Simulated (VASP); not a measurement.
# NaNb2Os (P4/mmm) in VASP: single point with PBE

Aim: the single point of NaNb2Os with PBE.

Program: VASP 6.6.1. These are calculated values, not measurements. Logs are shortened: lines on timing, memory, paths and dates and some standing lists are left out, and cuts for length are marked.

### Step 1. The cell of the first run

The structure is tetragonal, space group P4/mmm (No. 123). The conventional cell has a = 2.898 Å, b = 2.898 Å, c = 9.640 Å, α = 90.00°, β = 90.00°, γ = 90.00°. Around Na (site symmetry 4/mmm) lie 4 Na at 2.90 Å. Nb (site symmetry 4mm) has 4 Os at 2.73 Å and 4 Nb at 2.90 Å as nearest neighbours. Os (site symmetry 4/mmm) is surrounded by 8 Nb at 2.73 Å and 4 Os at 2.90 Å.

The cell was built by a generator and needn't be a form met in nature.

### Step 2. Single point, PBE, collinear spin, typed start (species swapped into the Fe2PtRh type (P4/mmm, No. 123))

Input file INCAR:

```
SYSTEM = NaNb2Os
  ALGO = Normal
  EDIFF = 1E-6
  ENCUT = 520
  GGA = PE
  ISIF = 2
  ISMEAR = 0
  ISPIN = 2
  LASPH = .True.
  LCHARG = .True.
  LELF = .True.
  LMAXMIX = 4
  LORBIT = 11
  LREAL = .False.
  LVHAR = .True.
  LWAVE = .False.
  MAGMOM = 0 1 1 1
  NBANDS = 32
  NELM = 150
  PREC = Accurate
  SIGMA = 0.1
```

Input file KPOINTS:

```
k-points
0
Gamma
  6 6 2
  0 0 0
```

Input file POSCAR:

```
NaNb2Os
1.0
    2.8977544324      0.0000000000      0.0000000000
    0.0000000000      2.8977544324      0.0000000000
    0.0000000000      0.0000000000      9.6403588742
Na Nb Os
1 2 1
Direct
    0.0000000000      0.0000000000      0.5000000000
    0.5000000000      0.5000000000      0.8126356046
    0.5000000000      0.5000000000      0.1873643954
    0.0000000000      0.0000000000      0.0000000000
```

Potentials or basis: VASP PAW PBE potentials, release 64 (Na_pv, Nb_sv, Os).

Run with:

```console
$ cat potpaw_PBE.64/Na_pv/POTCAR potpaw_PBE.64/Nb_sv/POTCAR potpaw_PBE.64/Os/POTCAR > POTCAR
$ mpirun -np 1 vasp_std > vasp.out
```

OUTCAR:

```text
SYSTEM = NaNb2Os
   EDIFF = 1E-6
   ENCUT = 520
   GGA = PE
   ISIF = 2
   ISMEAR = 0
   ISPIN = 2
   LASPH = .True.
   LORBIT = 11
   LREAL = .False.
   NELM = 150
   PREC = Accurate

 ion  position               nearest neighbor table
   1  0.000  0.000  0.500-
   2  0.500  0.500  0.813-   4 2.73   4 2.73   4 2.73   4 2.73
   3  0.500  0.500  0.187-   4 2.73   4 2.73   4 2.73   4 2.73
   4  0.000  0.000  0.000-   2 2.73   3 2.73   2 2.73   3 2.73   2 2.73   3 2.73   2 2.73   3 2.73

  LATTYP: Found a simple tetragonal cell.
 ALAT       =     2.8977544324
 C/A-ratio  =     3.3268377632

  Lattice vectors:

 A1 = (   2.8977544324,   0.0000000000,   0.0000000000)
 A2 = (   0.0000000000,   2.8977544324,   0.0000000000)
 A3 = (   0.0000000000,   0.0000000000,   9.6403588742)

Analysis of symmetry for initial positions (statically):
=====================================================================
 Subroutine PRICEL returns:
 Original cell was already a primitive cell.

 Routine SETGRP: Setting up the symmetry group for a
 simple tetragonal supercell.

 Subroutine GETGRP returns: Found 16 space group operations
 (whereof 16 operations were pure point group operations)
 out of a pool of 16 trial point group operations.

The static configuration has the point symmetry D_4h.

Analysis of symmetry for dynamics (positions and initial velocities):
=====================================================================
 Subroutine PRICEL returns:
 Original cell was already a primitive cell.

 Routine SETGRP: Setting up the symmetry group for a
 simple tetragonal supercell.

 Subroutine GETGRP returns: Found 16 space group operations
 (whereof 16 operations were pure point group operations)
 out of a pool of 16 trial point group operations.

The dynamic configuration has the point symmetry D_4h.

Analysis of structural, dynamic, and magnetic symmetry:
=====================================================================
 Subroutine PRICEL returns:
 Original cell was already a primitive cell.

 Routine SETGRP: Setting up the symmetry group for a
 simple tetragonal supercell.

 Subroutine GETGRP returns: Found 16 space group operations
 (whereof 16 operations were pure point group operations)
 out of a pool of 16 trial point group operations.

The overall configuration has the point symmetry D_4h.

 Subroutine INISYM returns: Found 16 space group operations
[... 121 lines left out ...]
   GGA     = PE    functional components
   LHFCALC =     F    Hartree Fock is set to
   AEXX    =    0.0000 exact exchange contribution
   IVDW    =     0    specifies the selected vdW correction
   LEPSILON=     F    determine dielectric tensor
   LRPA    =     F    only Hartree local field effects (RPA)
 spin polarized calculation
 Gauss-broadening in eV      SIGMA  =   0.10
  energy-cutoff  :      520.00
  volume of cell :       80.95
 maximum number of plane-waves:      2212
 NGX is ok and might be reduce to    24
   NGX = 11   NGY = 11   NGZ = 35

 number of electron      40.9999991 magnetization       0.0029977

 Free energy of the ion-electron system (eV)
  ---------------------------------------------------
  ext. energy  EPLUGINS =         0.00000000
  ---------------------------------------------------
  free energy    TOTEN  =       -31.77291744 eV

  energy without entropy =      -31.75036145  energy(sigma->0) =      -31.76163944

 E-fermi :   6.8898     XC(G=0): -10.8013

 val. band max:        6.8832416808   @ k =   0.3333   0.3333   0.0000
 cond. band min:       6.9078583404   @ k =   0.3333   0.3333   0.0000
 fundamental gap:      0.0246166596
 Fermi energy:         6.8897527498

 spin component 1

 k-point     1 :       0.0000    0.0000    0.0000
  band No.  band energies     occupation
      1     -47.9561      1.00000
      2     -47.9492      1.00000
      3     -24.1617      1.00000
      4     -24.0784      1.00000
      5     -23.5588      1.00000
      6     -23.5588      1.00000
[... 689 lines left out ...]
     31      13.7151      0.00000
     32      14.2955      0.00000
 Fermi energy:         6.8897527498

 spin component 2

 k-point     1 :       0.0000    0.0000    0.0000
  band No.  band energies     occupation
      1     -47.9557      1.00000
      2     -47.9488      1.00000
      3     -24.1613      1.00000
      4     -24.0779      1.00000
      5     -23.5584      1.00000
      6     -23.5584      1.00000
[... 689 lines left out ...]
     31      13.7160      0.00000
     32      14.2960      0.00000

------------------------ aborting loop because EDIFF is reached ----------------------------------------

  FORCE on cell =-STRESS in cart. coord.  units (eV):
  Direction    XX          YY          ZZ          XY          YZ          ZX
  --------------------------------------------------------------------------------------
  -------------------------------------------------------------------------------------
  Total       -0.0615528     -0.0615528     -0.1163653      0.0000000     -0.0000000      0.0000000
  in kB       -1.2182657     -1.2182657     -2.3031258      0.0000000     -0.0000000      0.0000000
  external PRESSURE =      -1.5798857 kB  Pullay stress =       0.0000000 kB

 VOLUME and BASIS-vectors are now :
 -----------------------------------------------------------------------------
  energy-cutoff  :      520.00
  volume of cell :       80.95
      direct lattice vectors                 reciprocal lattice vectors
     2.897754432  0.000000000  0.000000000     0.345094805  0.000000000  0.000000000
     0.000000000  2.897754432  0.000000000     0.000000000  0.345094805  0.000000000
     0.000000000  0.000000000  9.640358874     0.000000000  0.000000000  0.103730578

 POSITION                                       TOTAL-FORCE (eV/Angst)
 -----------------------------------------------------------------------------------
      0.00000      0.00000      4.82018         0.000000      0.000000      0.000000
      1.44888      1.44888      7.83410        -0.000000     -0.000000      0.022250
      1.44888      1.44888      1.80626         0.000000      0.000000     -0.022250
      0.00000      0.00000      0.00000         0.000000      0.000000      0.000000
 -----------------------------------------------------------------------------------
    total drift:                                0.000000     -0.000000      0.000000

  FREE ENERGIE OF THE ION-ELECTRON SYSTEM (eV)
  ---------------------------------------------------
  free  energy   TOTEN  =       -31.7729174366 eV

  energy  without entropy=      -31.7503614523  energy(sigma->0) =      -31.76163944

 total charge

# of ion       s       p       d       tot
------------------------------------------
    1        0.115   5.988   0.000   6.103
    2        2.210   5.983   2.487  10.680
    3        2.210   5.983   2.487  10.680
    4        0.708   0.675   6.075   7.458
--------------------------------------------------
tot          5.243  18.630  11.049  34.922

 magnetization (x)

# of ion       s       p       d       tot
------------------------------------------
    1        0.000   0.000   0.000   0.000
    2        0.000   0.000   0.000   0.000
    3        0.000   0.000   0.000   0.000
    4        0.000  -0.000   0.000   0.000
--------------------------------------------------
tot          0.000   0.000   0.001   0.001
```

OSZICAR:

```text
N       E                     dE             d eps       ncg     rms          rms(c)
DAV:   1     0.499397196600E+03    0.49940E+03   -0.21191E+04  2600   0.138E+03
DAV:   2     0.138978034612E+02   -0.48550E+03   -0.46467E+03  2592   0.522E+02
DAV:   3    -0.290502766583E+02   -0.42948E+02   -0.40662E+02  4168   0.135E+02
DAV:   4    -0.331841755982E+02   -0.41339E+01   -0.40655E+01  4120   0.327E+01
DAV:   5    -0.333264621595E+02   -0.14229E+00   -0.14213E+00  3936   0.528E+00    0.166E+01
DAV:   6    -0.319647546881E+02    0.13617E+01   -0.37675E+00  3832   0.129E+01    0.983E+00
DAV:   7    -0.321283038927E+02   -0.16355E+00   -0.29945E+00  4016   0.106E+01    0.414E+00
DAV:   8    -0.317337709744E+02    0.39453E+00   -0.97491E-01  3792   0.733E+00    0.185E+00
DAV:   9    -0.317471635987E+02   -0.13393E-01   -0.10996E-01  3736   0.207E+00    0.125E+00
DAV:  10    -0.317627449476E+02   -0.15581E-01   -0.17719E-02  3632   0.846E-01    0.650E-01
DAV:  11    -0.317721832648E+02   -0.94383E-02   -0.15235E-02  3216   0.714E-01    0.234E-01
DAV:  12    -0.317723359343E+02   -0.15267E-03   -0.14669E-03  4160   0.290E-01    0.109E-01
DAV:  13    -0.317725430290E+02   -0.20709E-03   -0.18113E-04  3664   0.882E-02    0.707E-02
DAV:  14    -0.317728242067E+02   -0.28118E-03   -0.15837E-04  3296   0.703E-02    0.357E-02
DAV:  15    -0.317728925393E+02   -0.68333E-04   -0.51709E-05  3176   0.397E-02    0.203E-02
DAV:  16    -0.317729152716E+02   -0.22732E-04   -0.27933E-05  3344   0.246E-02    0.837E-03
DAV:  17    -0.317729170702E+02   -0.17987E-05   -0.46205E-06  2936   0.107E-02    0.623E-03
DAV:  18    -0.317729174366E+02   -0.36636E-06   -0.42664E-07  1744   0.562E-03
   1 F= -.31772917E+02 E0= -.31761639E+02  d E =-.225560E-01  mag=     0.0010
```

stdout:

```text
POSCAR found type information on POSCAR NaNbOs
 POSCAR found :  3 types and       4 ions
 scaLAPACK will be used
 LDA part: xc-table for (Slater+PW92), standard interpolation
 POSCAR, INCAR and KPOINTS ok, starting setup
 FFT: planning ... GRIDC
 FFT: planning ... GRID_SOFT
 FFT: planning ... GRID
 WAVECAR not read
 entering main loop
```

Wall time 2.1 min (1 thread of Intel Xeon Platinum 8259CL at 2.50GHz (Skylake/Cascade Lake), shared host); peak memory 0.27 GiB.

What came out:

```
Free energy                                           : -31.7729 eV
Pressure                                              : -0.2 GPa
Largest force                                         : 0.022 eV/Å
Band gap on the k mesh                                : none (metal or under the smearing width)
Net moment                                            : 0.00 μB per cell
Valence electrons inside the program's atomic spheres : Na 6.10; Nb 10.68; Os 7.46
```

Forces in eV/Å, atoms in the order of the input:
```
Na   0.000  0.000  0.000
Nb   0.000  0.000  0.022
Nb   0.000  0.000 -0.022
Os   0.000  0.000  0.000
```

Levels at points of the mesh, in eV from the Fermi level:
Spin up:
```csv
k point,band 17,band 18,band 19,band 20,band 21,band 22,band 23,band 24,band 25,band 26
"(0.00, 0.00, 0.00)",-2.20,-1.42,-1.42,-0.85,-0.82,0.39,1.61,1.95,1.95,3.58
"(0.50, 0.00, 0.00)",-1.68,-1.53,-1.21,-0.69,-0.10,1.09,1.33,1.38,1.48,2.72
"(0.50, 0.50, 0.00)",-1.51,-1.51,1.84,1.84,1.96,2.19,2.41,2.59,3.94,3.94
"(0.00, 0.00, 0.50)",-2.20,-1.42,-1.42,-0.97,-0.82,0.39,1.63,1.95,1.95,2.47
"(0.50, 0.00, 0.50)",-1.69,-1.68,-1.16,-0.37,-0.15,0.32,1.11,1.33,2.71,2.85
"(0.50, 0.50, 0.50)",-1.50,-1.50,1.73,1.73,1.83,1.98,2.41,3.09,4.29,4.29
```
Spin down:
```tsv
k point	band 18	band 19	band 20	band 21	band 22	band 23	band 24	band 25
(0.00, 0.00, 0.00)	-1.42	-1.42	-0.85	-0.82	0.39	1.62	1.95	1.95
(0.50, 0.00, 0.00)	-1.53	-1.21	-0.69	-0.10	1.09	1.33	1.38	1.48
(0.50, 0.50, 0.00)	-1.51	1.84	1.84	1.96	2.19	2.41	2.59	3.94
(0.00, 0.00, 0.50)	-1.42	-1.42	-0.97	-0.81	0.39	1.63	1.95	1.95
(0.50, 0.00, 0.50)	-1.68	-1.16	-0.37	-0.15	0.32	1.11	1.33	2.71
(0.50, 0.50, 0.50)	-1.50	1.73	1.73	1.83	1.98	2.41	3.09	4.29
```

Caveat: the k mesh is coarse (spacing up to 0.36 Å⁻¹), so the values aren't converged.
